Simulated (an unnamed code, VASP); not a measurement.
# WO2 in two plane-wave programs, part 2 of 2

One calculation is typed for both programs; each brings its own data sets. How far apart do they land? Of the first pair: The structure shown is the end of the unnamed-code relaxation below.

VASP 6.6.1 and the unnamed code.

So far. Step 3 (VASP: single point, LDA, relaxed cell, pair 1): The run ends at a pressure of 0.32 GPa, with forces up to 0.22 eV/Å.

## Step 6: VASP: single point, LDA, start cell, pair 2

Level of this step: LDA, no spin polarisation; plane waves and PAW (W, O) (VASP).

The same cell, functional (in two slightly different forms), mesh and smearing now go to VASP, with its own data sets.

File INCAR:

```
SYSTEM = WO2
PREC = Accurate
ENCUT = 520
EDIFF = 1E-06
NELM = 120
ISMEAR = 0
SIGMA = 0.02
LREAL = .FALSE.
ALGO = Normal
GGA = CA
NBANDS = 15
LASPH = .TRUE.
LORBIT = 11
LWAVE = .FALSE.
LCHARG = .FALSE.
ISIF = 2
LDIPOL = .TRUE.
IDIPOL = 3
DIPOL = 0.5 0.5 0.348
LVHAR = .TRUE.
GGA_COMPAT = .FALSE.
EFERMI = MIDGAP
NELMDL = -8
KPAR = 2
```

File POSCAR:

```
WO2
1.0
    2.8199990000      0.0000000000      0.0000000000
   -1.4100000000      2.4421910000      0.0000000000
    0.0000000000      0.0000000000     28.7000000000
W O
1 2
Direct
    0.3333333833      0.6666665302      0.3484320557
    0.6666669713      0.3333334698      0.3911149826
    0.6666669713      0.3333334698      0.3057491289
```

File KPOINTS:

```
Automatic mesh
0
Gamma
12 12 1
0 0 0
```

Potentials, in the order of the species: W and O (LDA family, release 64).

Run with:

```bash
$ mpirun -np 2 vasp_std
```

Numbers of over 12 decimals in the logs are rounded to 6 here.

Log:

```text
[... set-up lines as in an earlier step ...]
 entering main loop
       N       E                     dE             d eps       ncg     rms          rms(c)
DAV:   1     0.159318901192E+03    0.15932E+03   -0.67045E+03   586   0.878E+02
DAV:   2    -0.172078657387E+02   -0.17653E+03   -0.16411E+03   988   0.210E+02
DAV:   3    -0.357952175540E+02   -0.18587E+02   -0.18416E+02   822   0.892E+01
DAV:   4    -0.360598307673E+02   -0.26461E+00   -0.26404E+00   648   0.125E+01
[...]
DAV:  20    -0.315660768125E+02   -0.85646E-05   -0.33569E-07   658   0.195E-03    0.140E-03
DAV:  21    -0.315660787396E+02   -0.19271E-05   -0.72919E-08   614   0.105E-03    0.145E-04
DAV:  22    -0.315660793054E+02   -0.56580E-06   -0.20490E-08   565   0.622E-04
   1 F= -.31566079E+02 E0= -.31566079E+02  d E =0.000000E+00
```

OUTCAR, selected parts (step 6):

```text
  Total       -1.6617705     -1.6617708     -0.8446476      0.0000003      0.0000000      0.0000000
  in kB      -13.4701103    -13.4701128     -6.8466112      0.0000028      0.0000000      0.0000000
  external PRESSURE =     -11.2622781 kB  Pullay stress =       0.0000000 kB

 POSITION                                       TOTAL-FORCE (eV/Angst)
 -----------------------------------------------------------------------------------
     -0.00000      1.62813     10.00000        -0.000000     -0.000000     -0.000000
      1.41000      0.81406     11.22500         0.000000      0.000000     -0.321945
      1.41000      0.81406      8.77500         0.000000      0.000000      0.321945
 -----------------------------------------------------------------------------------
    total drift:                               -0.001568     -0.000865      0.000019

  FREE ENERGIE OF THE ION-ELECTRON SYSTEM (eV)
  ---------------------------------------------------
  free  energy   TOTEN  =       -31.5660793054 eV

  energy  without entropy=      -31.5660793054  energy(sigma->0) =      -31.56607931

[... 1 part as in an earlier step ...]

[... 2 further parts left out ...]
[key lines of the parts left out:]
E-fermi :  -4.0332
```

The run ends at a pressure of -1.13 GPa, with forces up to 0.32 eV/Å.

## Step 7: Side by side

What differs besides the data sets and the points named for the pairs above, as far as they apply: the data sets hold 26 valence electrons in the unnamed code (on its PAW soft_1 files) and 18 in VASP; the unnamed code takes its cutoff from its data sets, VASP runs at 520 eV. Total energies have different zeros and are not compared.

Forces (eV/Å; atoms numbered as in POSCAR):

```tsv
atom	unnamed code x, y, z	VASP x, y, z
W1	0.000, 0.000, 0.000	0.000, 0.000, 0.000
O2	0.000, 0.000, -0.502	0.000, 0.000, -0.322
O3	0.000, 0.000, 0.502	0.000, 0.000, 0.322
```

The forces differ by 85 meV/Å r.m.s., which is 55.8 % of the r.m.s. force of 0.152 eV/Å (both taken over all components). Where the cell holds vacuum, a pressure given here is an average over it and none of the material.

## Step 8: unnamed code: relaxation, LDA

This run makes the geometry at which the two programs are then compared.

The structure compared here is the end of the unnamed-code relaxation.

This is the run of step 5 again, met here at its other cell.

## Step 9: VASP: single point, LDA, relaxed cell, pair 3

The same cell, functional (in two slightly different forms), mesh and smearing now go to VASP, with its own data sets.

INCAR is that of step 6.

File POSCAR:

```
WO2
1.0
    2.7927317448      0.0000000000      0.0000000000
   -1.3963658724      2.4185766370      0.0000000000
    0.0000000000      0.0000000000     28.7000000000
W O
1 2
Direct
    0.3333333333      0.6666666667      0.3484320557
    0.6666666667      0.3333333333      0.3908030299
    0.6666666667      0.3333333333      0.3060610816
```

KPOINTS is that of step 6.

Run with:

```bash
$ mpirun -np 2 vasp_std
```

Log:

```text
[... set-up lines as in an earlier step ...]
 entering main loop
       N       E                     dE             d eps       ncg     rms          rms(c)
DAV:   1     0.171464101438E+03    0.17146E+03   -0.68120E+03   578   0.892E+02
DAV:   2    -0.150302712657E+02   -0.18649E+03   -0.17057E+03  1010   0.213E+02
DAV:   3    -0.356893322192E+02   -0.20659E+02   -0.20489E+02   815   0.938E+01
DAV:   4    -0.359841672955E+02   -0.29484E+00   -0.29381E+00   726   0.134E+01
[...]
DAV:  20    -0.315790255765E+02   -0.56254E-05   -0.11529E-07   642   0.155E-03    0.203E-03
DAV:  21    -0.315790271710E+02   -0.15944E-05   -0.35997E-08   649   0.885E-04    0.586E-04
DAV:  22    -0.315790275338E+02   -0.36284E-06   -0.10408E-08   607   0.511E-04
   1 F= -.31579028E+02 E0= -.31579028E+02  d E =0.000000E+00
```

From OUTCAR (step 9):

```text
  Total        0.3449992      0.3449992      0.4812285      0.0000000     -0.0000000      0.0000000
  in kB        2.8513972      2.8513972      3.9773241      0.0000000     -0.0000000      0.0000000
  external PRESSURE =       3.2267062 kB  Pullay stress =       0.0000000 kB

 POSITION                                       TOTAL-FORCE (eV/Angst)
 -----------------------------------------------------------------------------------
     -0.00000      1.61238     10.00000         0.000000     -0.000000     -0.000000
      1.39637      0.80619     11.21605        -0.000000      0.000000      0.221033
      1.39637      0.80619      8.78395        -0.000000      0.000000     -0.221033
 -----------------------------------------------------------------------------------
    total drift:                               -0.000000      0.000000     -0.000011

  FREE ENERGIE OF THE ION-ELECTRON SYSTEM (eV)
  ---------------------------------------------------
  free  energy   TOTEN  =       -31.5790275338 eV

  energy  without entropy=      -31.5790275338  energy(sigma->0) =      -31.57902753

[... 1 part as in an earlier step ...]

[... 2 further parts left out ...]
[key lines of the parts left out:]
E-fermi :  -3.9172
```

The run ends at a pressure of 0.32 GPa, with forces up to 0.22 eV/Å.

## Step 10: Comparison

What differs besides the data sets and the points named for the pairs above, as far as they apply: the data sets hold 26 valence electrons in the unnamed code (on its PAW soft_1 files) and 18 in VASP. Total energies have different zeros and are not compared.

Both answers:

```tsv
quantity	unnamed code	VASP	difference
gap on the k mesh (eV)	1.409	1.372	+0.036
```

Forces (eV/Å; atoms numbered as in POSCAR):

```tsv
atom	unnamed code x, y, z	VASP x, y, z
W1	0.000, 0.000, 0.000	0.000, 0.000, 0.000
O2	0.000, 0.000, 0.001	0.000, 0.000, 0.221
O3	0.000, 0.000, -0.001	0.000, 0.000, -0.221
```

The forces differ by 104 meV/Å r.m.s., where the r.m.s. force is 0.000 eV/Å in the unnamed code and 0.104 eV/Å in VASP: the atoms lie near their places of rest in the unnamed code, so a percentage would say little (all taken over all components). A gap on the mesh is an upper bound, since the band edges may lie between its points; neither run holds spin-orbit coupling, which can move the band edges of a compound of W. Where the cell holds vacuum, a pressure given here is an average over it and none of the material.

## Step 11: What came out

| Quantity | Value |
| --- | --- |
| r.m.s. force difference (single point, LDA, relaxed cell, pair 1) | 104 meV/Å |
| r.m.s. force difference (single point, LDA, start cell, pair 2) | 85 meV/Å |
| r.m.s. force difference (single point, LDA, relaxed cell, pair 3) | 104 meV/Å |

**Reading.** The r.m.s. force difference is 104 meV/Å (single point, LDA, relaxed cell, pair 3), beyond the 12 meV/Å picked in this series as the mark of a large difference. The data sets hold unlike numbers of valence electrons (26 in the unnamed code and 18 in VASP), so part of the differences may come from the potentials. What causes the difference of the single point, LDA, relaxed cell, pair 1 pair stays open here. What causes the difference of the single point, LDA, start cell, pair 2 pair stays open here. What causes the difference of the single point, LDA, relaxed cell, pair 3 pair stays open here. How closely two codes agree says nothing of how well the functional describes the real material.

[Lines on the potential files, build, host, timing and source positions are cut from VASP's logs without a mark.]

[Logs are printed without paths, hosts, clocks, repeated set-up lines and the standing remarks that a program may print on its own settings, such as how far it seeks lower states.]

[Hosts, paths, dates, database ids (printed as entryN), source tags and the programs' standing remarks are cut or masked in the printed files.]

[VASP runs that did not converge can be left out without a line of their own.]
